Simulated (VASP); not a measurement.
Level of theory: LDA (Ceperley-Alder, Perdew-Zunger), VASP's LDA PAW potentials (set 64) (plane waves; VASP 6.6.1).

A VASP calculation is set up with these files.

**KPOINTS**
```
Automatic mesh
0
Gamma
8 8 8
0 0 0
```

**INCAR**
```
# general
SYSTEM  = KBr
PREC    = Accurate
ENCUT   = 500
LREAL   = .FALSE.
LASPH   = .TRUE.

# electronic loop
EDIFF   = 1E-6
NELM    = 100
ALGO    = Normal
LMAXMIX = 4

# smearing
ISMEAR  = 0
SIGMA   = 0.05

# ions
IBRION  = 2
NSW     = 40
ISIF    = 3
EDIFFG  = -0.02
PSTRESS = 300

# output
LWAVE   = .FALSE.
LCHARG  = .FALSE.
```

POSCAR:
```
KBr
1
    0.0000000000     2.8090898376     2.8090898376
    2.8090898376     0.0000000000     2.8090898376
    2.8090898376     2.8090898376     0.0000000000
K Br
1 1
Direct
  0.0000000000   0.0000000000   0.0000000000
  0.5000000000   0.5000000000   0.5000000000
```

POTCAR, in this order: K_sv Br (LDA.64 set). Program: vasp_std.

Energy and stress use the plane-wave basis of the starting cell.

Problem. Estimate the energy per atom (σ→0), volume per atom, band gap (on the k-mesh).

Solution. 
```json
{
 "energy per atom (σ→0)": "-2.697 eV/atom",
 "band gap (on the k-mesh)": "3.96 eV",
 "volume_per_atom": "20.38 Å³/atom"
}
```

**OSZICAR**
```
...
       N       E                     dE             d eps       ncg     rms          rms(c)
DAV:   1    -0.539489782696E+01    0.18478E-01   -0.13407E-02   852   0.138E+00    0.135E-01
DAV:   2    -0.539449639955E+01    0.40143E-03   -0.10018E-03   840   0.346E-01    0.769E-02
DAV:   3    -0.539437774166E+01    0.11866E-03   -0.44284E-04  1176   0.205E-01    0.586E-02
DAV:   4    -0.539438260811E+01   -0.48664E-05   -0.13619E-05   920   0.413E-02    0.212E-02
DAV:   5    -0.539438348841E+01   -0.88030E-06   -0.10325E-05  1116   0.198E-02    0.364E-03
DAV:   6    -0.539438356608E+01   -0.77676E-07   -0.93690E-08   468   0.252E-03
   4 F= 0.22360655E+01 E0= 0.22360655E+01  d E =-.119074E+00
```

The compound is KBr in the rock salt structure. This run relaxes it under an external pressure of 30 GPa, where real KBr has the CsCl structure, so the rock salt phase is hypothetical here. Symmetry was kept, so distortions that lower it aren't found.
